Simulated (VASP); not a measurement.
## VASP 6.6.1, r²SCAN single-point calculation, LaP (strained zincblende)

INCAR

```
PREC = Accurate
NELM = 120
LREAL = .FALSE.
LWAVE = .FALSE.
METAGGA = R2SCAN
NBANDS = 15
LCHARG = .FALSE.
EDIFF = 1E-7
IBRION = -1
LASPH = .TRUE.
ISMEAR = 0
ISIF = 2
ENCUT = 520
ALGO = Normal
NSW = 0
SIGMA = 0.01
```

KPOINTS

```
KPOINTS created by Atomic Simulation Environment
0
Gamma
6 6 6
0 0 0
```

KPOINTS_OPT

```
special points
8
Reciprocal
0.0000000000 0.0000000000 0.0000000000 1
-0.5000000000 -0.5000000000 0.0000000000 1
-0.3750000000 -0.3750000000 0.2500000000 1
-0.3750000000 0.0000000000 0.3750000000 1
0.0000000000 0.0000000000 0.5000000000 1
-0.5000000000 -0.2500000000 0.2500000000 1
0.3697920000 -0.5000000000 -0.1302080000 1
0.3854170000 0.3854170000 0.0000000000 1
```

POSCAR

```
La P
 1.0000000000000000
     0.0000000000000000    3.1505885351999998    3.5691521178999999
     3.1505885351999998    0.0000000000000000    3.5691521178999999
     3.1505885351999998    3.1505885351999998    0.0000000000000000
 La  P
   1   1
Cartesian
  0.0000000000000000  0.0000000000000000  0.0000000000000000
  1.5752942675999999  1.5752942675999999  1.7845760589499997
```

VASP ran with the recommended PBE PAW datasets (16 valence electrons in the cell).

Command

```
mpirun -np 1 vasp_std
```

OSZICAR

```
N       E                     dE             d eps       ncg     rms          rms(c)
DAV:   1     0.113119371484E+03    0.11312E+03   -0.57311E+03   900   0.127E+03
DAV:   2    -0.298174216029E+02   -0.14294E+03   -0.13168E+03  1168   0.201E+02
DAV:   3    -0.454258269691E+02   -0.15608E+02   -0.15384E+02  1299   0.109E+02
DAV:   4    -0.462677365723E+02   -0.84191E+00   -0.83818E+00  1695   0.191E+01
DAV:   5    -0.462912435610E+02   -0.23507E-01   -0.23494E-01  1325   0.312E+00    0.520E+00
DAV:   6    -0.413157772947E+02    0.49755E+01   -0.25110E+00  1503   0.912E+00    0.383E+00
DAV:   7    -0.413446685236E+02   -0.28891E-01   -0.91378E-01  1554   0.475E+00    0.202E+00
DAV:   8    -0.413680268041E+02   -0.23358E-01   -0.19276E-01  1656   0.349E+00    0.500E-01
DAV:   9    -0.413638014287E+02    0.42254E-02   -0.38611E-02  1512   0.115E+00    0.270E-01
DAV:  10    -0.413640989171E+02   -0.29749E-03   -0.10301E-02  1753   0.879E-01    0.895E-02
DAV:  11    -0.413641795514E+02   -0.80634E-04   -0.33777E-04  1413   0.171E-01    0.505E-02
DAV:  12    -0.413641661345E+02    0.13417E-04   -0.47558E-04  1631   0.191E-01    0.201E-02
DAV:  13    -0.413641777141E+02   -0.11580E-04   -0.52196E-05  1667   0.440E-02    0.771E-03
DAV:  14    -0.413641765853E+02    0.11289E-05   -0.31671E-06  1494   0.128E-02    0.317E-03
DAV:  15    -0.413641762045E+02    0.38076E-06   -0.23201E-06  1530   0.112E-02    0.160E-03
DAV:  16    -0.413641763588E+02   -0.15425E-06   -0.81759E-08   969   0.285E-03    0.528E-04
DAV:  17    -0.413641765021E+02   -0.14329E-06   -0.39946E-08  1017   0.226E-03    0.203E-04
DAV:  18    -0.413641765080E+02   -0.59185E-08   -0.23168E-08   954   0.215E-03
   1 F= -.41364177E+02 E0= -.41364177E+02  d E =-.273724E-85
       N       E                     dE             ncg
DAV:   1     0.990758297755E+03   -0.32402E+04      240
DAV:   2    -0.109429359090E+03   -0.11002E+04      311
DAV:   3    -0.231473626748E+03   -0.12204E+03      359
DAV:   4    -0.237185958312E+03   -0.57123E+01      458
DAV:   5    -0.237379320845E+03   -0.19336E+00      327
DAV:   6    -0.237394305366E+03   -0.14985E-01      443
DAV:   7    -0.237394898816E+03   -0.59345E-03      340
DAV:   8    -0.237394957686E+03   -0.58871E-04      450
DAV:   9    -0.237394960200E+03   -0.25137E-05      340
DAV:  10    -0.237394960388E+03   -0.18805E-06      380
DAV:  11    -0.237394960397E+03   -0.88455E-08      274
```

From OUTCAR

```
k-points           NKPTS =     30   k-points in BZ     NKDIM =     30   number of bands    NBANDS=     15

   NELECT =      16.0000    total number of electrons

   dimension x,y,z NGX =    36 NGY =   36 NGZ =   36
   dimension x,y,z NGXF=    72 NGYF=   72 NGZF=   72

  energy-cutoff  :      520.00
  volume of cell :       70.86
      direct lattice vectors                 reciprocal lattice vectors
     0.000000000  3.150588535  3.569152118    -0.158700508  0.158700508  0.140089294
     3.150588535  0.000000000  3.569152118     0.158700508 -0.158700508  0.140089294
     3.150588535  3.150588535  0.000000000     0.158700508  0.158700508 -0.140089294

 k-points in reciprocal lattice and weights: KPOINTS created by Atomic Simulation Env
   0.00000000  0.00000000  0.00000000       0.005
   0.16666667  0.00000000  0.00000000       0.037
   0.33333333 -0.00000000  0.00000000       0.037
   0.50000000 -0.00000000  0.00000000       0.019
   0.16666667  0.16666667  0.00000000       0.009
   0.33333333  0.16666667  0.00000000       0.037
   0.50000000  0.16666667  0.00000000       0.037
  -0.33333333  0.16666667  0.00000000       0.037
   ...

 E-fermi :   4.0956

 k-point     1 :       0.0000    0.0000    0.0000
  band No.  band energies     occupation
      1     -28.9957      2.00000
      2     -12.2219      2.00000
      3     -12.2211      2.00000
      4     -12.2211      2.00000
      5      -4.9662      2.00000
      6       2.4405      2.00000
      7       2.6384      2.00000
      8       2.6384      2.00000
      9       6.0004      0.00000
     10       6.7323      0.00000
     11       7.1477      0.00000
     12       7.2886      0.00000
     13       7.2886      0.00000
     14       7.4720      0.00000
     15       7.4933      0.00000

 k-point     2 :       0.1667    0.0000    0.0000
  band No.  band energies     occupation
      1     -28.9908      2.00000
      2     -12.3176      2.00000
      3     -12.2367      2.00000
      4     -12.2268      2.00000
      5      -4.7948      2.00000
      6       2.3628      2.00000
      7       2.6603      2.00000
      8       2.7758      2.00000
      9       6.3936      0.00000
     10       6.6499      0.00000
     11       7.1710      0.00000
     12       7.2247      0.00000
     13       7.3267      0.00000
     14       7.4225      0.00000
     15       7.4887      0.00000

 k-point     3 :       0.3333   -0.0000    0.0000
  band No.  band energies     occupation
      1     -28.9810      2.00000
      2     -12.4982      2.00000
      3     -12.2674      2.00000
      4     -12.2381      2.00000
      5      -4.4850      2.00000
      6       2.4105      2.00000
      7       2.8024      2.00000
      8       3.0447      2.00000
      9       6.6654      0.00000
     10       6.8780      0.00000
     11       7.0376      0.00000
     12       7.1691      0.00000
     13       7.3988      0.00000
     14       7.4016      0.00000
     15       7.4887      0.00000

 k-point     4 :       0.5000   -0.0000    0.0000
  band No.  band energies     occupation
      1     -28.9762      2.00000
      2     -12.5836      2.00000
      3     -12.2827      2.00000
      4     -12.2437      2.00000
      5      -4.3487      2.00000
      6       2.6819      2.00000
      7       2.7778      2.00000
      8       3.1700      2.00000
      9       6.6947      0.00000
     10       7.0037      0.00000
     11       7.0804      0.00000
     12       7.1017      0.00000
     13       7.4027      0.00000
     14       7.4126      0.00000
     15       7.4879      0.00000

 k-point     5 :       0.1667    0.1667    0.0000
  band No.  band energies     occupation
      1     -28.9909      2.00000
      2     -12.3225      2.00000
      3     -12.2399      2.00000
      4     -12.2399      2.00000
      5      -4.7281      2.00000
      6       2.1908      2.00000
      7       2.8980      2.00000
      8       2.8980      2.00000
      9       6.0056      0.00000
     10       6.4761      0.00000
     11       7.3089      0.00000
     12       7.3089      0.00000
     13       7.3582      0.00000
     14       7.3660      0.00000
     15       7.5079      0.00000

 k-point     6 :       0.3333    0.1667    0.0000
  band No.  band energies     occupation
      1     -28.9837      2.00000
      2     -12.4463      2.00000
      3     -12.2799      2.00000
      4     -12.2549      2.00000
      5      -4.4522      2.00000
      6       2.1909      2.00000
      7       3.0309      2.00000
      8       3.1889      2.00000
      9       5.9284      0.00000
     10       6.7718      0.00000
     11       7.2279      0.00000
     12       7.2596      0.00000
     13       7.3480      0.00000
     14       7.4215      0.00000
     15       7.5202      0.00000

 k-point     7 :       0.5000    0.1667    0.0000
  band No.  band energies     occupation
      1     -28.9763      2.00000
      2     -12.5512      2.00000
      3     -12.3256      2.00000
      4     -12.2567      2.00000
      5      -4.2654      2.00000
      6       2.5228      2.00000
      7       2.9648      2.00000
      8       3.3447      2.00000
      9       6.3032      0.00000
     10       6.8058      0.00000
     11       7.1399      0.00000
     12       7.1686      0.00000
     13       7.3562      0.00000
     14       7.4272      0.00000
     15       7.5227      0.00000

 k-point     8 :      -0.3333    0.1667    0.0000
  band No.  band energies     occupation
      1     -28.9762      2.00000
      2     -12.5478      2.00000
      3     -12.3221      2.00000
      4     -12.2437      2.00000
      5      -4.3280      2.00000
      6       2.4671      2.00000
      7       2.8617      2.00000
      8       3.2174      2.00000
      9       6.6727      0.00000
     10       6.8817      0.00000
     11       7.1165      0.00000
     12       7.1779      0.00000
     13       7.3837      0.00000
     14       7.4026      0.00000
     15       7.5040      0.00000

 k-point     9 :      -0.1667    0.1667    0.0000
  band No.  band energies     occupation
      1     -28.9834      2.00000
      2     -12.4384      2.00000
      3     -12.2730      2.00000
      4     -12.2287      2.00000
      5      -4.5826      2.00000
      6       2.1961      2.00000
      7       2.8603      2.00000
      8       2.9365      2.00000
      9       6.7126      0.00000
     10       6.8479      0.00000
     11       7.0096      0.00000
     12       7.2551      0.00000
     13       7.3202      0.00000
     14       7.4470      0.00000
     15       7.4665      0.00000

 k-point    10 :       0.3333    0.3333    0.0000
  band No.  band energies     occupation
      1     -28.9814      2.00000
      2     -12.5101      2.00000
      3     -12.2771      2.00000
      4     -12.2771      2.00000
      5      -4.2665      2.00000
      6       1.8984      2.00000
      7       3.5349      2.00000
      8       3.5349      2.00000
      9       5.3956      0.00000
     10       6.8652      0.00000
     11       7.2679      0.00000
     12       7.3066      0.00000
     13       7.3066      0.00000
     14       7.4406      0.00000
     15       7.5560      0.00000

 k-point    11 :       0.5000    0.3333    0.0000
  band No.  band energies     occupation
      1     -28.9765      2.00000
      2     -12.5590      2.00000
      3     -12.3315      2.00000
      4     -12.2827      2.00000
      5      -4.1133      2.00000
      6       2.0519      2.00000
      7       3.6126      2.00000
      8       3.7354      2.00000
      9       5.5165      0.00000
     10       6.7286      0.00000
     11       7.2025      0.00000
     12       7.2666      0.00000
     13       7.2979      0.00000
     14       7.4434      0.00000
     15       7.5785      0.00000

 k-point    12 :      -0.3333    0.3333    0.0000
  band No.  band energies     occupation
      1     -28.9739      2.00000
      2     -12.5457      2.00000
      3     -12.3879      2.00000
      4     -12.2660      2.00000
      5      -4.1428      2.00000
      6       2.4598      2.00000
      7       3.1433      2.00000
      8       3.5588      2.00000
      9       5.8566      0.00000
     10       6.9770      0.00000
     11       7.0150      0.00000
     12       7.2504      0.00000
     13       7.3404      0.00000
     14       7.4185      0.00000
     15       7.5707      0.00000

 k-point    13 :       0.5000    0.5000    0.0000
  band No.  band energies     occupation
      1     -28.9766      2.00000
      2     -12.5981      2.00000
      3     -12.2956      2.00000
      4     -12.2956      2.00000
      5      -4.0445      2.00000
      6       1.8204      2.00000
      7       3.9588      2.00000
      8       3.9588      2.00000
      9       5.3821      0.00000
     10       6.7226      0.00000
     11       7.2414      0.00000
     12       7.2556      0.00000
     13       7.2556      0.00000
     14       7.4540      0.00000
     15       7.5942      0.00000

 ...

  Total        0.5886407      0.5886407     -0.0618047      0.0000000      0.0000000      0.0000000
  in kB       13.3101332     13.3101332     -1.3975064      0.0000000      0.0000000      0.0000000
  external PRESSURE =       8.4075867 kB  Pullay stress =       0.0000000 kB

 POSITION                                       TOTAL-FORCE (eV/Angst)
 -----------------------------------------------------------------------------------
      0.00000      0.00000      0.00000         0.000000     -0.000000     -0.000000
      1.57529      1.57529      1.78458        -0.000000      0.000000      0.000000
 -----------------------------------------------------------------------------------
    total drift:                                0.000000      0.000000      0.000000

  FREE ENERGIE OF THE ION-ELECTRON SYSTEM (eV)
  ---------------------------------------------------
  free  energy   TOTEN  =       -41.3641765080 eV

  energy  without entropy=      -41.3641765080  energy(sigma->0) =      -41.36417651
```

```json
{
 "gap between bands v and c": "1.39 eV",
 "least direct gap": "1.42 eV",
 "pressure": "0.8 GPa"
}
```

Band v is the last that the valence electrons fill when counted band by band, and c is the next.

The run took about 2.1 min on one core of a shared host (Intel Xeon Platinum 8488C) and held 0.23 GiB at most.
